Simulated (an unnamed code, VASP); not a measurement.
# ZnH2 in two plane-wave programs

Aim: how closely do two programs agree when they are given the same cell, functional and k mesh? The cell is generated by rule, not measured, and may not be a known phase. The cell is taken from a series of runs on this material, whose earlier steps may have relaxed, scaled, displaced or heated it; both programs get it as it stands.

Program: the unnamed code. Level of theory: plane waves, with VASP 6.6.1 beside it; PBEsol. Results are calculated unless marked as measured.

The structure was built from a prototype and need not be the compound's stable phase.

### 1. The structure

It takes space group P-3m1 (No. 164, trigonal). The conventional cell has a = 2.737 Å, b = 2.737 Å, c = 4.312 Å, α = 90.00°, β = 90.00°, γ = 120.00°. Nearest to Zn lie 6 H at 1.86 Å. Nearest to H lie 3 Zn at 1.86 Å. Farther neighbours are not listed.

Structure file:

```xyz
3
Lattice="2.7371 0.0000 0.0000 -1.3685 2.3704 0.0000 0.0000 0.0000 4.3124" Properties=species:S:1:pos:R:3 pbc="T T T"
Zn    0.0000    0.0000    0.0000
H     0.0000    1.5803    0.9840
H     1.3685    0.7901    3.3284
```

### 2. VASP: zone-centre phonons, PBEsol

Second derivatives magnify differences that forces hide, and they need a tight electronic threshold.

Lines of VASP's logs that name or quote its potential files are left out.

Input file INCAR:

```
SYSTEM = ZnH2
PREC = Accurate
ENCUT = 500
EDIFF = 1E-08
NELM = 120
ISMEAR = 0
SIGMA = 0.01
LREAL = .FALSE.
ALGO = Normal
GGA = PS
NBANDS = 13
LORBIT = 11
LWAVE = .FALSE.
LCHARG = .FALSE.
ISIF = 2
IBRION = 8
LASPH = .TRUE.
GGA_COMPAT = .FALSE.
EFERMI = MIDGAP
KPAR = 2
```

Input file POSCAR:

```
ZnH2
1.0
    2.7370947116      0.0000000000      0.0000000000
   -1.3685473558      2.3703935528      0.0000000000
    0.0000000000      0.0000000000      4.3124488897
Zn H
1 2
Direct
    0.0000000000      0.0000000000      0.0000000000
    0.3333333333      0.6666666667      0.2281829056
    0.6666666667      0.3333333333      0.7718170944
```

Input file KPOINTS:

```
Automatic mesh
0
Gamma
12 12 6
0 0 0
```

The projector-augmented-wave data sets are Zn and H (PBE family, release 64).

Launch:

```console
mpirun -np 2 vasp_std
```

Numbers of over 12 decimals in the logs are rounded to 6 here.

The program printed:

```text
[banner, memory and clock lines left out]
running    2 mpi-ranks, on    1 nodes
 distrk:  each k-point on    1 cores,    2 groups
 distr:  one band on    1 cores,    1 groups

 POSCAR found type information on POSCAR ZnH
 POSCAR found :  2 types and       3 ions
|                                                                             |
|               ----> ADVICE to this user running VASP <----                  |
|                                                                             |
|     You enforced a specific xc type in the INCAR file but a different       |
|     [... a line on the potential file left out ...]
|     I HOPE YOU KNOW WHAT YOU ARE DOING!                                     |
|                                                                             |

 LDA part: xc-table for (Slater+PW92), standard interpolation
 POSCAR, INCAR and KPOINTS ok, starting setup
 FFT: planning ... GRIDC
 FFT: planning ... GRID_SOFT
 FFT: planning ... GRID
 WAVECAR not read
 entering main loop
       N       E                     dE             d eps       ncg     rms          rms(c)
DAV:   1     0.485088306410E+02    0.48509E+02   -0.70737E+03  2608   0.134E+03
DAV:   2    -0.566414462137E+01   -0.54173E+02   -0.50981E+02  2685   0.225E+02
DAV:   3    -0.791528665681E+01   -0.22511E+01   -0.22449E+01  3145   0.463E+01
DAV:   4    -0.792565001854E+01   -0.10363E-01   -0.10363E-01  2850   0.332E+00
DAV:   5    -0.792566333666E+01   -0.13318E-04   -0.13318E-04  3085   0.115E-01    0.657E+00
DAV:   6    -0.746645860641E+01    0.45920E+00   -0.13047E+00  3145   0.324E+01    0.484E+00
DAV:   7    -0.738813372319E+01    0.78325E-01   -0.17772E-01  2815   0.553E+00    0.184E+00
DAV:   8    -0.737620146300E+01    0.11932E-01   -0.20984E-02  3681   0.201E+00    0.301E-01
DAV:   9    -0.737621928012E+01   -0.17817E-04   -0.26360E-03  2840   0.556E-01    0.523E-02
DAV:  10    -0.737619891729E+01    0.20363E-04   -0.21019E-04  3351   0.293E-01    0.133E-02
DAV:  11    -0.737620317861E+01   -0.42613E-05   -0.17089E-05  2887   0.621E-02    0.274E-03
DAV:  12    -0.737620349742E+01   -0.31881E-06   -0.16890E-06  2945   0.175E-02    0.123E-03
DAV:  13    -0.737620349524E+01    0.21760E-08   -0.16075E-07  2935   0.407E-03    0.270E-04
DAV:  14    -0.737620349011E+01    0.51348E-08   -0.40754E-09  1835   0.142E-03
   1 F= -.73762035E+01 E0= -.73762035E+01  d E =0.000000E+00
 Linear response reoptimize wavefunctions to high precision
DAV:   1    -0.737620349344E+01   -0.33338E-08   -0.76727E-10  2513   0.452E-04
DAV:   2    -0.737620349345E+01   -0.88676E-11   -0.69333E-11  1375   0.728E-05
 Linear response DOF=           4
 Linear response progress:
  Degree of freedom:   1/  4
       N       E                     dE             d eps       ncg     rms          rms(c)
RMM:   1    -0.203943990846E+00   -0.20394E+00    0.11261E-03  8369   0.191E+00
RMM:   2    -0.203786699298E+00    0.15729E-03   -0.77388E-04 10297   0.296E-01    0.441E-02
RMM:   3    -0.203579682749E+00    0.20702E-03   -0.22945E-05 11841   0.419E-02    0.263E-02
RMM:   4    -0.203297799591E+00    0.28188E-03   -0.42155E-06 11873   0.184E-02    0.754E-04
RMM:   5    -0.203298701873E+00   -0.90228E-06   -0.89954E-08 12297   0.199E-03    0.482E-04
RMM:   6    -0.203301313944E+00   -0.26121E-05   -0.17542E-08 12116   0.946E-04    0.679E-05
RMM:   7    -0.203301172088E+00    0.14186E-06   -0.63321E-10 12552   0.127E-04    0.366E-05
RMM:   8    -0.203300754672E+00    0.41742E-06   -0.40483E-11 12416   0.691E-05    0.290E-06
RMM:   9    -0.203300753824E+00    0.84830E-09   -0.32558E-11 11439   0.118E-05    0.156E-06
 first order change of Fermi-energy  -0.74052E-04
 force on displaced ion       1 direction 1 :  -1.384   0.000   0.000
 Linear response progress:
  Degree of freedom:   2/  4
       N       E                     dE             d eps       ncg     rms          rms(c)
RMM:   1    -0.219845945114E+00   -0.21985E+00    0.11300E-02  3488   0.223E+00
RMM:   2    -0.217169790351E+00    0.26762E-02   -0.15558E-03  4365   0.428E-01    0.506E-02
RMM:   3    -0.216687096149E+00    0.48269E-03   -0.74817E-05  4802   0.710E-02    0.316E-02
RMM:   4    -0.216199663310E+00    0.48743E-03   -0.35485E-05  4701   0.462E-02    0.640E-03
RMM:   5    -0.216185741047E+00    0.13922E-04   -0.84639E-07  4902   0.620E-03    0.165E-03
RMM:   6    -0.216185053932E+00    0.68711E-06   -0.94052E-08  4935   0.202E-03    0.477E-04
RMM:   7    -0.216188623944E+00   -0.35700E-05    0.19096E-08  5029   0.628E-04    0.107E-04
RMM:   8    -0.216188604777E+00    0.19166E-07   -0.27702E-09  5077   0.179E-04    0.161E-05
RMM:   9    -0.216188868760E+00   -0.26398E-06    0.23433E-10  5215   0.421E-05    0.485E-06
RMM:  10    -0.216188898532E+00   -0.29772E-07   -0.26845E-10  4927   0.108E-05    0.863E-07
RMM:  11    -0.216188895704E+00    0.28279E-08    0.51199E-12  4575   0.318E-06    0.193E-07
 first order change of Fermi-energy  -0.22171E-03
 force on displaced ion       1 direction 3 :  -0.000   0.000  -6.470
 Linear response progress:
  Degree of freedom:   3/  4
       N       E                     dE             d eps       ncg     rms          rms(c)
RMM:   1    -0.153994909296E-01   -0.15399E-01   -0.33773E-04 24518   0.826E-01
RMM:   2    -0.152270309636E-01    0.17246E-03   -0.45457E-04 17517   0.257E-01    0.100E-01
RMM:   3    -0.155459586892E-01   -0.31893E-03   -0.47757E-05 19840   0.558E-02    0.567E-02
RMM:   4    -0.161813804037E-01   -0.63542E-03   -0.40333E-05 19516   0.464E-02    0.306E-03
RMM:   5    -0.162083155660E-01   -0.26935E-04   -0.29666E-06 20189   0.794E-03    0.116E-03
RMM:   6    -0.162074505106E-01    0.86506E-06    0.19438E-07 20347   0.188E-03    0.126E-04
RMM:   7    -0.162080220247E-01   -0.57151E-06   -0.57973E-08 20583   0.259E-04    0.627E-05
RMM:   8    -0.162081073791E-01   -0.85354E-07    0.14076E-08 19961   0.105E-04    0.814E-06
RMM:   9    -0.162080603661E-01    0.47013E-07   -0.60996E-09 20607   0.229E-05    0.318E-06
RMM:  10    -0.162080636906E-01   -0.33245E-08    0.15692E-09 18141   0.833E-06    0.383E-07
 first order change of Fermi-energy   0.20396E-04
 force on displaced ion       2 direction 1 :  -2.165   0.000  -0.000
 Linear response progress:
  Degree of freedom:   4/  4
       N       E                     dE             d eps       ncg     rms          rms(c)
RMM:   1    -0.159970347325E-01   -0.15997E-01   -0.35361E-03  5178   0.824E-01
RMM:   2    -0.156074690199E-01    0.38957E-03   -0.42574E-04  4202   0.220E-01    0.991E-02
RMM:   3    -0.158520580374E-01   -0.24459E-03   -0.27301E-05  4451   0.459E-02    0.561E-02
RMM:   4    -0.162810938654E-01   -0.42904E-03   -0.18562E-05  4447   0.336E-02    0.455E-03
RMM:   5    -0.163140459631E-01   -0.32952E-04   -0.10579E-06  4644   0.685E-03    0.101E-03
RMM:   6    -0.163193230829E-01   -0.52771E-05   -0.23753E-07  4108   0.219E-03    0.370E-04
RMM:   7    -0.163195366585E-01   -0.21358E-06   -0.16751E-08  4672   0.688E-04    0.136E-04
RMM:   8    -0.163203061909E-01   -0.76953E-06    0.25819E-08  4468   0.197E-04    0.539E-05
RMM:   9    -0.163200924118E-01    0.21378E-06   -0.12579E-09  4627   0.777E-05    0.118E-05
RMM:  10    -0.163201401343E-01   -0.47723E-07   -0.14599E-12  4506   0.201E-05    0.505E-06
RMM:  11    -0.163201143365E-01    0.25798E-07   -0.59803E-10  4264   0.801E-06    0.797E-07
RMM:  12    -0.163201157596E-01   -0.14231E-08    0.15859E-11  3727   0.237E-06    0.354E-07
 first order change of Fermi-energy   0.32897E+00
 force on displaced ion       2 direction 3 :  -0.000   0.000  -4.006
 Linear response finished
```

OUTCAR, selected parts (step 2):

```text
ion  position               nearest neighbor table
   1  0.000  0.000  0.000-   2 1.86   3 1.86   2 1.86   3 1.86   3 1.86   2 1.86
   2  0.333  0.667  0.228-   1 1.86   1 1.86   1 1.86
   3  0.667  0.333  0.772-   1 1.86   1 1.86   1 1.86

  LATTYP: Found a hexagonal cell.
 ALAT       =     2.7370947116
 C/A-ratio  =     1.5755570574

 Subroutine GETGRP returns: Found 12 space group operations
 (whereof 12 operations were pure point group operations)

The static configuration has the point symmetry D_3d.

 Found    100 irreducible k-points:

   k-points           NKPTS =    100   k-points in BZ     NKDIM =    100   number of bands    NBANDS=     13

   dimension x,y,z NGX =    20 NGY =   20 NGZ =   32
   dimension x,y,z NGXF=    40 NGYF=   40 NGZF=   64

   ENCUT  =  500.0 eV  36.75 Ry    6.06 a.u.   4.99  4.99  7.86*2*pi/ulx,y,z

   NELECT =      14.0000    total number of electrons

 k-points in reciprocal lattice and weights: Automatic mesh
   0.00000000  0.00000000  0.00000000       0.001
   0.08333333  0.00000000  0.00000000       0.007
   0.16666667  0.00000000  0.00000000       0.007
   0.25000000  0.00000000  0.00000000       0.007
   0.33333333  0.00000000  0.00000000       0.007
   0.41666667  0.00000000  0.00000000       0.007
   0.50000000  0.00000000  0.00000000       0.003
   0.08333333  0.08333333  0.00000000       0.007
   0.16666667  0.08333333  0.00000000       0.014
[...]
0.33333333  0.25000000  0.50000000       0.014
   0.33333333  0.33333333  0.50000000       0.002

 average (electrostatic) potential at core
       1 -38.8171       2 -35.3296       3 -35.3296

  Total        0.0188470      0.0188470      0.0013454      0.0000000      0.0000000      0.0000000
  in kB        1.0792428      1.0792428      0.0770408      0.0000000      0.0000000      0.0000000
  external PRESSURE =       0.7451755 kB  Pullay stress =       0.0000000 kB

  energy-cutoff  :      500.00
  volume of cell :       27.98
      direct lattice vectors                 reciprocal lattice vectors
     2.737094712  0.000000000  0.000000000     0.365350894  0.210935437  0.000000000
    -1.368547356  2.370393553  0.000000000     0.000000000  0.421870874  0.000000000
     0.000000000  0.000000000  4.312448890     0.000000000  0.000000000  0.231886806

 POSITION                                       TOTAL-FORCE (eV/Angst)
 -----------------------------------------------------------------------------------
      0.00000      0.00000      0.00000        -0.000000      0.000000      0.000000
     -0.00000      1.58026      0.98403        -0.000000      0.000000      0.016528
      1.36855      0.79013      3.32842         0.000000     -0.000000     -0.016528
 -----------------------------------------------------------------------------------
    total drift:                               -0.000000      0.000000      0.000000

 Eigenvectors and eigenvalues of the dynamical matrix
 ----------------------------------------------------

   1 f  =   34.409447 THz   216.200934 2PiTHz 1147.775617 cm-1   142.305976 meV
             X         Y         Z           dx          dy          dz
      0.000000  0.000000  0.000000    -0.000000   -0.000000   -0.000000
     -0.000000  1.580262  0.984027    -0.000000   -0.000000   -0.707107
      1.368547  0.790131  3.328422     0.000000    0.000000    0.707107

   2 f  =   29.951652 THz   188.191783 2PiTHz  999.079587 cm-1   123.870026 meV
             X         Y         Z           dx          dy          dz
      0.000000  0.000000  0.000000    -0.000000    0.000000   -0.000000
     -0.000000  1.580262  0.984027     0.707107    0.000030   -0.000000
      1.368547  0.790131  3.328422    -0.707107   -0.000030   -0.000000

   3 f  =   29.951652 THz   188.191783 2PiTHz  999.079587 cm-1   123.870026 meV
             X         Y         Z           dx          dy          dz
      0.000000  0.000000  0.000000    -0.000000    0.000000    0.000000
     -0.000000  1.580262  0.984027     0.000030   -0.707107   -0.000000
      1.368547  0.790131  3.328422    -0.000030    0.707107    0.000000

   4 f  =   28.251689 THz   177.510597 2PiTHz  942.374909 cm-1   116.839545 meV
             X         Y         Z           dx          dy          dz
      0.000000  0.000000  0.000000     0.000000    0.000000   -0.174071
     -0.000000  1.580262  0.984027     0.000000    0.000000    0.696311
      1.368547  0.790131  3.328422    -0.000000   -0.000000    0.696311

   5 f  =   12.888588 THz    80.981388 2PiTHz  429.917025 cm-1    53.302894 meV
             X         Y         Z           dx          dy          dz
      0.000000  0.000000  0.000000    -0.176503   -0.000008    0.000000
     -0.000000  1.580262  0.984027     0.696005    0.000031    0.000000
      1.368547  0.790131  3.328422     0.696005    0.000031    0.000000

   6 f  =   12.888588 THz    80.981388 2PiTHz  429.917025 cm-1    53.302894 meV
             X         Y         Z           dx          dy          dz
      0.000000  0.000000  0.000000    -0.000008    0.176503   -0.000000
     -0.000000  1.580262  0.984027     0.000031   -0.696005    0.000000
      1.368547  0.790131  3.328422     0.000031   -0.696005   -0.000000

   7 f/i=    0.051587 THz     0.324129 2PiTHz    1.720749 cm-1     0.213346 meV
             X         Y         Z           dx          dy          dz
      0.000000  0.000000  0.000000     0.000000    0.000000    0.984733
     -0.000000  1.580262  0.984027     0.000000    0.000000    0.123087
      1.368547  0.790131  3.328422     0.000000    0.000000    0.123087

   8 f/i=    0.055363 THz     0.347858 2PiTHz    1.846722 cm-1     0.228964 meV
             X         Y         Z           dx          dy          dz
      0.000000  0.000000  0.000000    -0.523362   -0.833630    0.000000
     -0.000000  1.580262  0.984027    -0.066361   -0.105702    0.000000
      1.368547  0.790131  3.328422    -0.066361   -0.105702    0.000000

   9 f/i=    0.055363 THz     0.347858 2PiTHz    1.846722 cm-1     0.228964 meV
             X         Y         Z           dx          dy          dz
      0.000000  0.000000  0.000000    -0.833630    0.523362    0.000000
     -0.000000  1.580262  0.984027    -0.105702    0.066361    0.000000
      1.368547  0.790131  3.328422    -0.105702    0.066361    0.000000

 ELASTIC MODULI CONTR FROM IONIC RELAXATION (kBar)
 Direction    XX          YY          ZZ          XY          YZ          ZX
 --------------------------------------------------------------------------------
 XX        -250.1358   -218.2029   -345.3271     -0.0000    -78.6494     -0.0000
 YY        -218.2029   -250.1358   -345.3271      0.0000     78.6494      0.0000
 ZZ        -345.3271   -345.3271   -509.2502      0.0000     -0.0000      0.0000
 XY          -0.0000      0.0000      0.0000    -15.9665     -0.0000    -78.6713
 YZ         -78.6494     78.6494     -0.0000     -0.0000   -387.4202     -0.0000
 ZX          -0.0000      0.0000      0.0000    -78.6713     -0.0000   -387.6354
 --------------------------------------------------------------------------------
```

(Part 1 of 2 ends here.)

[Lines on the potential files, build, host, timing and source positions are cut from VASP's logs without a mark.]

[Logs are printed without paths, hosts, clocks, repeated set-up lines and the standing remarks that a program may print on its own settings, such as how far it seeks lower states.]

[Hosts, paths, dates, database ids (printed as entryN), source tags and the programs' standing remarks are cut or masked in the printed files.]

[VASP runs that did not converge can be left out without a line of their own.]
